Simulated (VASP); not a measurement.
These are PBE GGA, VASP's PBE PAW potentials (set 64) (plane waves; VASP) values and carry that method's errors.

The input files of a VASP run:

### KPOINTS
```
Automatic mesh
0
gamma
 10 10 10
```

POSCAR:
```
HgS
1.0
  0.0000000000   2.9997230468   2.9997230468
  2.9997230468   0.0000000000   2.9997230468
  2.9997230468   2.9997230468   0.0000000000
Hg S
1 1
Cartesian
  0.0000000000   0.0000000000   0.0000000000
  1.4998615234   1.4998615234   1.4998615234
```

### INCAR
```
! general
SYSTEM   =  HgS
PREC     =  Accurate
ENCUT    =  520
LREAL    =  .FALSE.
LASPH    =  .TRUE.

! electronic loop
EDIFF    =  1E-6
NELM     =  100
ALGO     =  Normal
LMAXMIX  =  6

! smearing
ISMEAR   =  1
SIGMA    =  0.1

! functional
GGA      =  PE

! ions
IBRION   =  2
NSW      =  60
ISIF     =  3
EDIFFG   =  -0.01

! output
LWAVE    =  .FALSE.
LCHARG   =  .FALSE.
```

POTCAR, in this order: Hg S (PBE.64 set). Program: vasp_std.

Output of the run:

File OSZICAR:
```
       N       E                     dE             d eps       ncg     rms          rms(c)
DAV:   1     0.116448700218E+03    0.11645E+03   -0.87963E+03  1222   0.125E+03
DAV:   2     0.373187751887E+00   -0.11608E+03   -0.10963E+03  1367   0.287E+02
DAV:   3    -0.496122113448E+01   -0.53344E+01   -0.53043E+01  1497   0.630E+01
DAV:   4    -0.500423002551E+01   -0.43009E-01   -0.43000E-01  1332   0.590E+00
DAV:   5    -0.500489162180E+01   -0.66160E-03   -0.66158E-03  1482   0.724E-01    0.925E+00
DAV:   6    -0.456262129023E+01    0.44227E+00   -0.94198E-01  1820   0.149E+01    0.718E+00
DAV:   7    -0.455764488535E+01    0.49764E-02   -0.17364E-01  1242   0.343E+00    0.346E+00
DAV:   8    -0.455585878707E+01    0.17861E-02   -0.19072E-02  1357   0.202E+00    0.273E-01
DAV:   9    -0.455545464636E+01    0.40414E-03   -0.31151E-03  1407   0.929E-01    0.895E-02
DAV:  10    -0.455548876395E+01   -0.34118E-04   -0.28565E-04  1297   0.209E-01    0.741E-02
DAV:  11    -0.455549329416E+01   -0.45302E-05   -0.21694E-05  1362   0.380E-02    0.780E-02
DAV:  12    -0.455549334560E+01   -0.51441E-07   -0.17363E-07   771   0.415E-03
   1 F= -.45554933E+01 E0= -.45555562E+01  d E =-.455549E+01
       N       E                     dE             d eps       ncg     rms          rms(c)
DAV:   1    -0.455664389808E+01   -0.11506E-02   -0.24142E-02  1257   0.203E+00    0.295E-01
DAV:   2    -0.455559932358E+01    0.10446E-02   -0.25091E-03  1312   0.796E-01    0.750E-02
DAV:   3    -0.455548608020E+01    0.11324E-03   -0.36335E-04  1292   0.216E-01    0.847E-02
DAV:   4    -0.455547427061E+01    0.11810E-04   -0.22938E-05  1302   0.529E-02    0.135E-02
DAV:   5    -0.455547183159E+01    0.24390E-05   -0.80557E-06  1362   0.447E-02    0.618E-03
DAV:   6    -0.455547159860E+01    0.23299E-06   -0.93495E-07   651   0.135E-02
   2 F= -.45554716E+01 E0= -.45555343E+01  d E =0.217470E-04
       N       E                     dE             d eps       ncg     rms          rms(c)
DAV:   1    -0.455599480837E+01   -0.52298E-03   -0.10104E-02  1252   0.130E+00    0.172E-01
DAV:   2    -0.455556151449E+01    0.43329E-03   -0.10126E-03  1307   0.500E-01    0.617E-02
DAV:   3    -0.455551461190E+01    0.46903E-04   -0.14680E-04  1282   0.136E-01    0.595E-02
DAV:   4    -0.455551362156E+01    0.99034E-06   -0.90408E-06  1277   0.338E-02
   3 F= -.45555136E+01 E0= -.45555764E+01  d E =-.202760E-04
       N       E                     dE             d eps       ncg     rms          rms(c)
DAV:   1    -0.455554268686E+01   -0.28075E-04   -0.52549E-04  1277   0.291E-01    0.383E-02
DAV:   2    -0.455551829951E+01    0.24387E-04   -0.54074E-05  1312   0.114E-01    0.148E-02
DAV:   3    -0.455551592532E+01    0.23742E-05   -0.80790E-06  1242   0.313E-02    0.145E-02
DAV:   4    -0.455551643186E+01   -0.50654E-06   -0.52277E-07   616   0.822E-03
   4 F= -.45555164E+01 E0= -.45555792E+01  d E =-.230863E-04
```

OUTCAR:
```
------------------------ aborting loop because EDIFF is reached ----------------------------------------
  FORCE on cell =-STRESS in cart. coord.  units (eV):
  Direction    XX          YY          ZZ          XY          YZ          ZX
  --------------------------------------------------------------------------------------
  Total       -0.0073627     -0.0073627     -0.0073627      0.0000000     -0.0000000      0.0000000
  in kB       -0.2183911     -0.2183911     -0.2183911      0.0000000     -0.0000000      0.0000000
  external PRESSURE =      -0.2183911 kB  Pullay stress =       0.0000000 kB
  volume of cell :       54.01
      direct lattice vectors                 reciprocal lattice vectors
     0.000000000  3.000272279  3.000272279    -0.166651541  0.166651541  0.166651541
     3.000272279  0.000000000  3.000272279     0.166651541 -0.166651541  0.166651541
     3.000272279  3.000272279  0.000000000     0.166651541  0.166651541 -0.166651541
  FREE ENERGIE OF THE ION-ELECTRON SYSTEM (eV)
  ---------------------------------------------------
  free  energy   TOTEN  =        -4.5555164319 eV

  energy  without entropy=       -4.5557048820  energy(sigma->0) =       -4.55557925

 reached required accuracy - stopping structural energy minimisation
```
(Selected blocks of OUTCAR.)

**CONTCAR**
```
HgS
   1.00000000000000
     0.0000000000000000    3.0002722792766581    3.0002722792766581
     3.0002722792766581    0.0000000000000000    3.0002722792766581
     3.0002722792766581    3.0002722792766581    0.0000000000000000
  Hg              S
     1     1
Direct
     0.0000000000000000    0.0000000000000000    0.0000000000000000
     0.2500000000000000    0.2500000000000000    0.2500000000000000
```

The compound is HgS in the zinc blende structure, metacinnabar; cinnabar is the stable form. This run relaxes it. Symmetry was kept, so distortions that lower it aren't found. The start is the result of an earlier pass.
